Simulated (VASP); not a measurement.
The system is MgSnO2.

```
Mg Sn O
1.0
     4.02368   -3.51900    0.00000
     4.02368    3.51900    0.00000
    -3.62742    0.00000    4.20639
Mg Sn O
2 2 4
Cartesian
  3.1168 -0.4170 1.0516
  1.3031 0.4170 3.1548
  1.3031 -2.6930 3.1548
  3.1168 2.6930 1.0516
  -0.4110 1.0890 3.8531
  3.0172 1.0890 2.4565
  1.4027 -1.0890 1.7499
  4.8309 -1.0890 0.3533
```

The cell was built by a generator and needn't be a form met in nature.

- Program: VASP 6.6.1
- Task: relaxation of cell and atoms
- Functional: PBE
- Potentials or basis: VASP PAW PBE potentials, release 64 (Mg, Sn_d, O)
- Cutoff: 520 eV
- k mesh: 6 × 6 × 6
- Occupations: gaussian, width 0.03 eV
- Spin: no spin polarisation

At the start: pressure 2.1 GPa; volume 14.89 Å³/atom.

Question: How do energy, volume and symmetry change on relaxing?

Answer: Over 21 steps the energy falls by 19.5 meV/atom and the volume is 16.35 Å³/atom (+9.8 %); space group C2/c (No. 15, to 0.05 Å).

The path:
```csv
step,energy change (eV),largest force (eV/Å),pressure (GPa),volume (Å³)
1,0.0000,0.3140,2.15,119.12
2,-0.0425,0.4217,-0.19,122.59
3,-0.0448,0.4550,-0.88,123.68
4,-0.0751,0.2143,0.03,124.43
5,-0.0786,0.2571,0.48,124.76
6,-0.1062,0.1874,0.30,126.31
7,-0.1213,0.2641,0.10,128.86
8,-0.1373,0.1196,-0.01,130.45
9,-0.1386,0.0946,-0.03,131.04
10,-0.1442,0.0713,-0.06,131.08
11,-0.1475,0.1360,-0.09,131.13
12,-0.1513,0.0850,-0.11,130.94
13,-0.1528,0.1076,-0.12,130.73
14,-0.1550,0.0350,0.18,130.38
15,-0.1551,0.0200,0.29,130.27
16,-0.1559,0.0163,0.00,130.66
17,-0.1559,0.0211,-0.05,130.72
18,-0.1562,0.0124,0.00,130.75
19,-0.1562,0.0137,0.02,130.77
20,-0.1562,0.0127,0.03,130.77
21,-0.1563,0.0088,-0.01,130.83
```

Final structure:
```cif
data_structure
_symmetry_space_group_name_H-M 'P 1'
_symmetry_Int_Tables_number 1
_cell_length_a 5.4333
_cell_length_b 5.4333
_cell_length_c 5.5628
_cell_angle_alpha 115.694
_cell_angle_beta 115.694
_cell_angle_gamma 88.236
_cell_volume 130.83
loop_
_atom_site_label
_atom_site_type_symbol
_atom_site_fract_x
_atom_site_fract_y
_atom_site_fract_z
_atom_site_occupancy
Mg1 Mg 0.54476 0.45524 0.25000 1
Mg2 Mg 0.45524 0.54476 0.75000 1
Sn1 Sn 0.86545 0.13455 0.75000 1
Sn2 Sn 0.13455 0.86545 0.25000 1
O1 O 0.22051 0.52874 0.93183 1
O2 O 0.47126 0.77949 0.56817 1
O3 O 0.52874 0.22051 0.43183 1
O4 O 0.77949 0.47126 0.06817 1
```

Cost: the PBE cell relaxation behind this (8 atoms in its input) took 21 min of wall time on 4 MPI ranks of Intel Xeon Platinum 8259CL (Skylake/Cascade Lake). Command: `mpirun -np 4 vasp_std > vasp.out`. The host was shared with other jobs.
